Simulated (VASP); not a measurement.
**Band edges against the vacuum: H-terminated Ge(111)**

Where do the bulk band edges lie against the vacuum outside H-terminated Ge(111)?

Calculated with VASP 6.6.1; PBE; plane waves and PAW (Ge), in the first sound run; inputs show where later runs differ.

## 1. Set-up

It takes space group Fd-3m (No. 227, cubic). The conventional cell has a = 5.660 Å, b = 5.660 Å, c = 5.660 Å, α = 90.00°, β = 90.00°, γ = 90.00°. Nearest to Ge lie 4 Ge at 2.45 Å.

## 2. Relaxing the bulk crystal

First cell and atoms are relaxed at a raised cutoff, so that later runs start from this functional's own cell.

File INCAR:

```
SYSTEM = Ge
PREC = Accurate
ENCUT = 350
EDIFF = 1E-06
NELM = 120
ISMEAR = 0
SIGMA = 0.03
LREAL = .FALSE.
ALGO = Normal
GGA = PE
NBANDS = 10
LORBIT = 11
LWAVE = .FALSE.
LCHARG = .FALSE.
KPAR = 4
LASPH = .TRUE.
IBRION = 2
NSW = 40
ISIF = 3
EDIFFG = -0.02
POTIM = 0.4
```

File POSCAR:

```
Ge
1.0
    0.0000000000      2.8300000000      2.8300000000
    2.8300000000      0.0000000000      2.8300000000
    2.8300000000      2.8300000000      0.0000000000
Ge
2
Direct
    0.0000000000      0.0000000000      0.0000000000
    0.2500000000      0.2500000000      0.2500000000
```

File KPOINTS:

```
Automatic mesh
0
Gamma
6 6 6
0 0 0
```

The projector-augmented-wave data sets are Ge (PBE family, release 64).

On the command line:

```sh
$ mpirun -np 4 vasp_std
```

What it wrote:

```text
[banner, memory and clock lines left out]
running    4 mpi-ranks, on    1 nodes
 distrk:  each k-point on    1 cores,    4 groups
 distr:  one band on    1 cores,    1 groups

 POSCAR found type information on POSCAR Ge
 POSCAR found :  1 types and       2 ions
 LDA part: xc-table for (Slater+PW92), standard interpolation
 POSCAR, INCAR and KPOINTS ok, starting setup
 FFT: planning ... GRIDC
 FFT: planning ... GRID_SOFT
 FFT: planning ... GRID
 WAVECAR not read
 entering main loop
       N       E                     dE             d eps       ncg     rms          rms(c)
DAV:   1     0.994513454063E+01    0.99451E+01   -0.28440E+03   320   0.500E+02
DAV:   2    -0.840887389829E+01   -0.18354E+02   -0.17360E+02   438   0.774E+01
DAV:   3    -0.899424960172E+01   -0.58538E+00   -0.58409E+00   390   0.134E+01
DAV:   4    -0.899600852446E+01   -0.17589E-02   -0.17588E-02   374   0.838E-01
DAV:   5    -0.899601142404E+01   -0.28996E-05   -0.28993E-05   396   0.356E-02    0.308E+00
DAV:   6    -0.893457807177E+01    0.61433E-01   -0.29500E-02   356   0.857E-01    0.190E+00
DAV:   7    -0.890356127842E+01    0.31017E-01   -0.66454E-02   342   0.135E+00    0.124E-01
DAV:   8    -0.890467700624E+01   -0.11157E-02   -0.19685E-03   340   0.226E-01    0.347E-02
DAV:   9    -0.890489476524E+01   -0.21776E-03   -0.21774E-04   396   0.900E-02    0.233E-02
DAV:  10    -0.890489927317E+01   -0.45079E-05   -0.20485E-05   358   0.284E-02    0.656E-03
DAV:  11    -0.890489973716E+01   -0.46399E-06   -0.83569E-07   362   0.461E-03
   1 F= -.89048997E+01 E0= -.89048405E+01  d E =-.890490E+01
 curvature:   0.00 expect dE= 0.000E+00 dE for cont linesearch  0.000E+00
 trial: gam= 0.00000 g(F)=  0.106E-47 g(S)=  0.852E-01 ort = 0.000E+00 (trialstep = 0.100E+01)
 search vector abs. value=  0.852E-01
 bond charge predicted
       N       E                     dE             d eps       ncg     rms          rms(c)
DAV:   1    -0.898137187151E+01   -0.76473E-01   -0.11650E+00   336   0.484E+00    0.825E-01
DAV:   2    -0.895746983326E+01    0.23902E-01   -0.20330E-02   330   0.912E-01    0.467E-01
DAV:   3    -0.894494102275E+01    0.12529E-01   -0.24518E-02   328   0.700E-01    0.107E-01
DAV:   4    -0.894497932945E+01   -0.38307E-04   -0.24649E-04   346   0.101E-01    0.582E-02
DAV:   5    -0.894499171264E+01   -0.12383E-04   -0.28538E-05   358   0.327E-02    0.555E-03
DAV:   6    -0.894499355448E+01   -0.18418E-05   -0.90143E-07   376   0.608E-03    0.230E-03
DAV:   7    -0.894499440863E+01   -0.85415E-06   -0.50993E-07   314   0.406E-03
   2 F= -.89449944E+01 E0= -.89447830E+01  d E =-.400947E-01
 trial-energy change:   -0.040095  1 .order   -0.040999   -0.085205    0.003206
 step:   0.9615(harm=  0.9637)  dis= 0.00000  next Energy=    -8.945056 (dE=-0.402E-01)
 bond charge predicted
       N       E                     dE             d eps       ncg     rms          rms(c)
DAV:   1    -0.894510917401E+01   -0.11562E-03   -0.16912E-03   334   0.192E-01    0.316E-02
DAV:   2    -0.894507705082E+01    0.32123E-04   -0.28376E-05   342   0.343E-02    0.179E-02
DAV:   3    -0.894506168932E+01    0.15361E-04   -0.35264E-05   330   0.266E-02    0.427E-03
DAV:   4    -0.894506155279E+01    0.13653E-06   -0.34209E-07   214   0.385E-03
   3 F= -.89450616E+01 E0= -.89448376E+01  d E =-.401618E-01
 curvature:  -0.48 expect dE=-0.202E-06 dE for cont linesearch -0.202E-06
 trial: gam= 0.00000 g(F)=  0.191E-46 g(S)=  0.420E-06 ort =-0.189E-03 (trialstep = 0.992E+00)
 search vector abs. value=  0.420E-06
 reached required accuracy - stopping structural energy minimisation
```

Run time: 8.4 s. Hardware: 4 MPI ranks of AMD EPYC 7R43, shared host; peak memory 0.41 GiB.

The logs omit lines about the potential files and the build; timing stands in the text.

OUTCAR, selected parts (step 2):

```text
ion  position               nearest neighbor table
   1  0.000  0.000  0.000-   2 2.45   2 2.45   2 2.45   2 2.45
   2  0.250  0.250  0.250-   1 2.45   1 2.45   1 2.45   1 2.45

  LATTYP: Found a face centered cubic cell.
 ALAT       =     5.6600000000

 Subroutine GETGRP returns: Found 48 space group operations
 (whereof 24 operations were pure point group operations)

The static configuration has the point symmetry T_d .
 The point group associated with its full space group is O_h .

 Found     16 irreducible k-points:

   k-points           NKPTS =     16   k-points in BZ     NKDIM =     16   number of bands    NBANDS=     10

   dimension x,y,z NGX =    24 NGY =   24 NGZ =   24
   dimension x,y,z NGXF=    48 NGYF=   48 NGZF=   48

   ENCUT  =  350.0 eV  25.72 Ry    5.07 a.u.   6.11  6.11  6.11*2*pi/ulx,y,z

   NELECT =       8.0000    total number of electrons

 k-points in reciprocal lattice and weights: Automatic mesh
   0.00000000  0.00000000  0.00000000       0.005
   0.16666667  0.00000000  0.00000000       0.037
   0.33333333  0.00000000  0.00000000       0.037
   0.50000000  0.00000000  0.00000000       0.019
   0.16666667  0.16666667  0.00000000       0.028
   0.33333333  0.16666667  0.00000000       0.111
   0.50000000  0.16666667  0.00000000       0.111
  -0.33333333  0.16666667  0.00000000       0.111
  -0.16666667  0.16666667  0.00000000       0.056
[...]
-0.33333333  0.33333333  0.16666667       0.111
  -0.33333333  0.50000000  0.16666667       0.056

 average (electrostatic) potential at core
       1 -33.5063       2 -33.5063

 E-fermi :   3.1933

 k-point     1 :       0.0000    0.0000    0.0000
  band No.  band energies     occupation
      1      -9.0623      2.00000
      2       2.6674      2.00000
      3       3.2132      0.34818
      4       3.2132      0.34818
      5       3.2132      0.34817
      6       5.7196      0.00000
      7       5.7196      0.00000
    ...

 k-point     2 :       0.1667    0.0000    0.0000
  band No.  band energies     occupation
      1      -8.7484      2.00000
      2       0.0003      2.00000
      3       2.7322      2.00000
      4       2.7322      2.00000
      5       3.9188      0.00000
      6       6.3625      0.00000
      7       6.3625      0.00000
      8       7.0950      0.00000
      9      10.8005      0.00000
    ...

 k-point     3 :       0.3333    0.0000    0.0000
  band No.  band energies     occupation
      1      -7.8842      2.00000
      2      -2.7085      2.00000
      3       2.1281      2.00000
      4       2.1281      2.00000
      5       3.4192      0.00000
      6       6.8988      0.00000
      7       6.8988      0.00000
      8       9.8750      0.00000
      9      10.8813      0.00000
    ...

  Total       -0.0026935     -0.0026935     -0.0026935     -0.0000000     -0.0000000      0.0000000
  in kB       -0.0890509     -0.0890509     -0.0890509     -0.0000000     -0.0000000      0.0000000
  external PRESSURE =      -0.0890509 kB  Pullay stress =       0.0000000 kB

  energy-cutoff  :      350.00
  volume of cell :       48.46
      direct lattice vectors                 reciprocal lattice vectors
     0.000000000  2.893699113  2.893699113    -0.172789216  0.172789216  0.172789216
     2.893699113  0.000000000  2.893699113     0.172789216 -0.172789216  0.172789216
     2.893699113  2.893699113  0.000000000     0.172789216  0.172789216 -0.172789216

 POSITION                                       TOTAL-FORCE (eV/Angst)
 -----------------------------------------------------------------------------------
      0.00000      0.00000      0.00000         0.000000      0.000000      0.000000
      1.44685      1.44685      1.44685        -0.000000     -0.000000     -0.000000
 -----------------------------------------------------------------------------------
    total drift:                               -0.000000     -0.000000      0.000000

  FREE ENERGIE OF THE ION-ELECTRON SYSTEM (eV)
  ---------------------------------------------------
  free  energy   TOTEN  =        -8.9450615528 eV

  energy  without entropy=       -8.9446136621  energy(sigma->0) =       -8.94483761

 reached required accuracy - stopping structural energy minimisation

 total charge
# of ion       s       p       d       tot
------------------------------------------
    1        1.136   1.198   0.053   2.386
    2        1.136   1.198   0.053   2.386
--------------------------------------------------
tot          2.272   2.395   0.106   4.772

[... 3 further parts left out ...]
```

The data set Ge keeps the semicore shell frozen, which is cheaper and a little less accurate. The run keeps the 48 symmetry operations of its start, so it cannot find a distortion of lower symmetry.

Relaxation path:

| step | energy less that of the first step (eV) | largest force (eV/Å) | pressure (GPa) | volume (Å³) |
| --- | --- | --- | --- | --- |
| 1 | 0.0000 | 0.0000 | 4.29 | 45.33 |
| 2 | -0.0401 | 0.0000 | -0.15 | 48.59 |
| 3 | -0.0402 | 0.0000 | -0.01 | 48.46 |

| conventional cell, symmetrised | before | after | change |
| --- | --- | --- | --- |
| a (Å) | 5.660 | 5.787 | +2.3 % |
| b (Å) | 5.660 | 5.787 | +2.3 % |
| c (Å) | 5.660 | 5.787 | +2.3 % |
| volume (Å³/atom) | 22.67 | 24.23 | +6.9 % |

Final coordinates:

```cif
data_structure
_symmetry_space_group_name_H-M 'P 1'
_symmetry_Int_Tables_number 1
_cell_length_a 4.0923
_cell_length_b 4.0923
_cell_length_c 4.0923
_cell_angle_alpha 60.000
_cell_angle_beta 60.000
_cell_angle_gamma 60.000
_cell_volume 48.46
loop_
_atom_site_label
_atom_site_type_symbol
_atom_site_fract_x
_atom_site_fract_y
_atom_site_fract_z
_atom_site_occupancy
Ge1 Ge 0.00000 0.00000 0.00000 1
Ge2 Ge 0.25000 0.25000 0.25000 1
```

Numbers from this step:

```
electronic cycles       : 22
electrons               : 8
free energy (TOTEN)     : -8.945 eV
energy at zero smearing : -8.945 eV
Fermi energy            : 3.193 eV
```

The run ended after 3 ionic steps, 0.040 eV below its first step, once forces and stress met EDIFFG = -0.02.

## 3. Relax the host again, on a new basis

The volume changed by more than 5 %, so the plane waves of the start no longer fit; a second relaxation removes that error.

INCAR: that of step 2 with these lines changed.

```diff
@@ -17,3 +17,3 @@
 IBRION = 2
-NSW = 40
+NSW = 30
 ISIF = 3
```

File POSCAR:

```
Ge
1.0
    0.0000000000      2.8936991126      2.8936991126
    2.8936991126      0.0000000000      2.8936991126
    2.8936991126      2.8936991126      0.0000000000
Ge
2
Direct
    0.0000000000      0.0000000000      0.0000000000
    0.2500000000      0.2500000000      0.2500000000
```

KPOINTS is that of step 2.

On the command line:

```sh
$ mpirun -np 4 vasp_std
```

What it wrote:

```text
[... set-up lines as in an earlier step ...]
 entering main loop
       N       E                     dE             d eps       ncg     rms          rms(c)
DAV:   1     0.775417202709E+01    0.77542E+01   -0.26000E+03   320   0.482E+02
DAV:   2    -0.855787633418E+01   -0.16312E+02   -0.15927E+02   484   0.734E+01
DAV:   3    -0.901315705689E+01   -0.45528E+00   -0.45436E+00   386   0.123E+01
DAV:   4    -0.901478771231E+01   -0.16307E-02   -0.16288E-02   380   0.797E-01
DAV:   5    -0.901478995800E+01   -0.22457E-05   -0.22456E-05   374   0.317E-02    0.283E+00
DAV:   6    -0.896836001872E+01    0.46430E-01   -0.21618E-02   350   0.753E-01    0.174E+00
DAV:   7    -0.894412651589E+01    0.24234E-01   -0.51456E-02   338   0.121E+00    0.112E-01
DAV:   8    -0.894522998863E+01   -0.11035E-02   -0.17026E-03   358   0.205E-01    0.371E-02
DAV:   9    -0.894543440767E+01   -0.20442E-03   -0.22041E-04   380   0.906E-02    0.240E-02
DAV:  10    -0.894543867911E+01   -0.42714E-05   -0.25320E-05   342   0.307E-02    0.770E-03
DAV:  11    -0.894543853655E+01    0.14256E-06   -0.13191E-06   350   0.575E-03
   1 F= -.89454385E+01 E0= -.89452146E+01  d E =-.894544E+01
 curvature:   0.00 expect dE= 0.000E+00 dE for cont linesearch  0.000E+00
 trial: gam= 0.00000 g(F)=  0.100E-49 g(S)=  0.351E-06 ort = 0.000E+00 (trialstep = 0.100E+01)
 search vector abs. value=  0.351E-06
 reached required accuracy - stopping structural energy minimisation
```

Run time: 5.6 s. Hardware: 4 MPI ranks; peak memory 0.46 GiB.

Parts of OUTCAR (step 3):

```text
  LATTYP: Found a face centered cubic cell.
 ALAT       =     5.7873982252

 Found     16 irreducible k-points:

   dimension x,y,z NGX =    28 NGY =   28 NGZ =   28
   dimension x,y,z NGXF=    56 NGYF=   56 NGZF=   56

   ENCUT  =  350.0 eV  25.72 Ry    5.07 a.u.   6.24  6.24  6.24*2*pi/ulx,y,z

   NELECT =       8.0000    total number of electrons

 E-fermi :   3.1933

 k-point     1 :       0.0000    0.0000    0.0000
  band No.  band energies     occupation
      1      -9.0623      2.00000
      2       2.6673      2.00000
      3       3.2132      0.34761
      4       3.2132      0.34760
      5       3.2132      0.34760
      6       5.7196      0.00000
      7       5.7196      0.00000
    ...

 k-point     2 :       0.1667    0.0000    0.0000
  band No.  band energies     occupation
      1      -8.7484      2.00000
      2       0.0003      2.00000
      3       2.7322      2.00000
      4       2.7322      2.00000
      5       3.9188      0.00000
      6       6.3626      0.00000
      7       6.3626      0.00000
      8       7.0949      0.00000
      9      10.8000      0.00000
    ...

  Total       -0.0024624     -0.0024624     -0.0024624      0.0000000     -0.0000000      0.0000000
  in kB       -0.0814109     -0.0814109     -0.0814109      0.0000000     -0.0000000      0.0000000
  external PRESSURE =      -0.0814109 kB  Pullay stress =       0.0000000 kB

 POSITION                                       TOTAL-FORCE (eV/Angst)
 -----------------------------------------------------------------------------------
      0.00000      0.00000      0.00000         0.000000     -0.000000     -0.000000
      1.44685      1.44685      1.44685        -0.000000      0.000000      0.000000
 -----------------------------------------------------------------------------------
    total drift:                                0.000000      0.000000      0.000000

  FREE ENERGIE OF THE ION-ELECTRON SYSTEM (eV)
  ---------------------------------------------------
  free  energy   TOTEN  =        -8.9454385366 eV

  energy  without entropy=       -8.9449907480  energy(sigma->0) =       -8.94521464

 total charge
# of ion       s       p       d       tot
------------------------------------------
    1        1.136   1.198   0.053   2.386
    2        1.136   1.198   0.053   2.386
--------------------------------------------------
tot          2.271   2.395   0.106   4.772

[... 6 parts as in an earlier step ...]

[... 6 further parts left out ...]
```

Little changed from the start: no atom moved by 0.005 Å and no cell edge by 0.1 %.

Numbers from this step:

```
electronic cycles : 11
```

The start already met the threshold, so nothing moved.

## 4. Band edges of the bulk

A static bulk run at the slab's cutoff gives the band edges and the core potentials that tie them to the slab.

File INCAR:

```
SYSTEM = Ge
PREC = Normal
ENCUT = 320
EDIFF = 1E-06
NELM = 120
ISMEAR = 0
SIGMA = 0.03
LREAL = .FALSE.
ALGO = Normal
GGA = PE
NBANDS = 10
LORBIT = 11
LWAVE = .FALSE.
LCHARG = .FALSE.
KPAR = 4
LASPH = .TRUE.
```

POSCAR is that of step 3.

File KPOINTS:

```
Automatic mesh
0
Gamma
13 13 13
0 0 0
```

On the command line:

```sh
$ mpirun -np 4 vasp_std
```

What it wrote:

```text
[... set-up lines as in an earlier step ...]
 entering main loop
       N       E                     dE             d eps       ncg     rms          rms(c)
DAV:   1     0.834407913436E+01    0.83441E+01   -0.24690E+03  1680   0.447E+02
DAV:   2    -0.856781262842E+01   -0.16912E+02   -0.16127E+02  2376   0.730E+01
DAV:   3    -0.905339955487E+01   -0.48559E+00   -0.48493E+00  2088   0.125E+01
DAV:   4    -0.905483379821E+01   -0.14342E-02   -0.14342E-02  2010   0.756E-01
DAV:   5    -0.905483612866E+01   -0.23304E-05   -0.23304E-05  1968   0.305E-02    0.280E+00
DAV:   6    -0.901046527859E+01    0.44371E-01   -0.20569E-02  1852   0.732E-01    0.172E+00
DAV:   7    -0.898682112544E+01    0.23644E-01   -0.49674E-02  1862   0.119E+00    0.109E-01
DAV:   8    -0.898789764341E+01   -0.10765E-02   -0.16186E-03  1808   0.202E-01    0.294E-02
DAV:   9    -0.898807540619E+01   -0.17776E-03   -0.17311E-04  2056   0.796E-02    0.194E-02
DAV:  10    -0.898808148531E+01   -0.60791E-05   -0.23247E-05  1846   0.292E-02    0.533E-03
DAV:  11    -0.898808157318E+01   -0.87872E-07   -0.56428E-07  1886   0.380E-03
   1 F= -.89880816E+01 E0= -.89880535E+01  d E =-.560906E-04
```

It took 5.6 s on 4 MPI ranks; peak memory 0.38 GiB; 19 s of CPU time.

Parts of OUTCAR (step 4):

```text
 Found     84 irreducible k-points:

   k-points           NKPTS =     84   k-points in BZ     NKDIM =     84   number of bands    NBANDS=     10

   dimension x,y,z NGX =    18 NGY =   18 NGZ =   18
   dimension x,y,z NGXF=    36 NGYF=   36 NGZF=   36

   ENCUT  =  320.0 eV  23.52 Ry    4.85 a.u.   5.97  5.97  5.97*2*pi/ulx,y,z

   NELECT =       8.0000    total number of electrons

 E-fermi :   3.1856

 k-point     1 :       0.0000    0.0000    0.0000
  band No.  band energies     occupation
      1      -9.0699      2.00000
      2       2.6577      2.00000
      3       3.2051      0.35781
      4       3.2051      0.35781
      5       3.2051      0.35779
      6       5.7145      0.00000
      7       5.7145      0.00000
    ...

 k-point     2 :       0.0769    0.0000    0.0000
  band No.  band energies     occupation
      1      -9.0024      2.00000
      2       1.5990      2.00000
      3       3.0733      2.00000
      4       3.0733      2.00000
      5       3.8270      0.00000
      6       5.8914      0.00000
      7       5.8914      0.00000
      8       5.9854      0.00000
      9       9.8213      0.00000
    ...

  Total       -0.0544733     -0.0544733     -0.0544733      0.0000000      0.0000000      0.0000000
  in kB       -1.8009613     -1.8009613     -1.8009613      0.0000000      0.0000000      0.0000000
  external PRESSURE =      -1.8009613 kB  Pullay stress =       0.0000000 kB

  energy-cutoff  :      320.00
  volume of cell :       48.46
      direct lattice vectors                 reciprocal lattice vectors
     0.000000000  2.893699113  2.893699113    -0.172789216  0.172789216  0.172789216
     2.893699113  0.000000000  2.893699113     0.172789216 -0.172789216  0.172789216
     2.893699113  2.893699113  0.000000000     0.172789216  0.172789216 -0.172789216

 POSITION                                       TOTAL-FORCE (eV/Angst)
 -----------------------------------------------------------------------------------
      0.00000      0.00000      0.00000         0.000000      0.000000      0.000000
      1.44685      1.44685      1.44685        -0.000000     -0.000000     -0.000000
 -----------------------------------------------------------------------------------
    total drift:                               -0.000000      0.000000     -0.000000

  FREE ENERGIE OF THE ION-ELECTRON SYSTEM (eV)
  ---------------------------------------------------
  free  energy   TOTEN  =        -8.9880815732 eV

  energy  without entropy=       -8.9880254826  energy(sigma->0) =       -8.98805353

 total charge
# of ion       s       p       d       tot
------------------------------------------
    1        1.138   1.194   0.053   2.384
    2        1.138   1.194   0.053   2.384
--------------------------------------------------
tot          2.275   2.387   0.106   4.769

[... 4 parts as in an earlier step ...]

[... 6 further parts left out ...]
```

This step gave:

```yaml
free_energy_toten: -8.988 eV
fermi_energy: 3.186 eV
metallic: yes
```

The run ends at a pressure of -0.18 GPa.

(Part 1 of 3 ends here.)

[Lines on the potential files, build, host, timing and source positions are cut from VASP's logs without a mark.]

[Logs are printed without paths, hosts, clocks, repeated set-up lines and the standing remarks that a program may print on its own settings, such as how far it seeks lower states.]

[Hosts, paths, dates, database ids (printed as entryN), source tags and the programs' standing remarks are cut or masked in the printed files.]

[Runs that stopped without an error message from VASP are left out.]

[In band tables of VASP the shares of atoms and orbitals are scaled to a sum of 1 inside the atoms' spheres.]
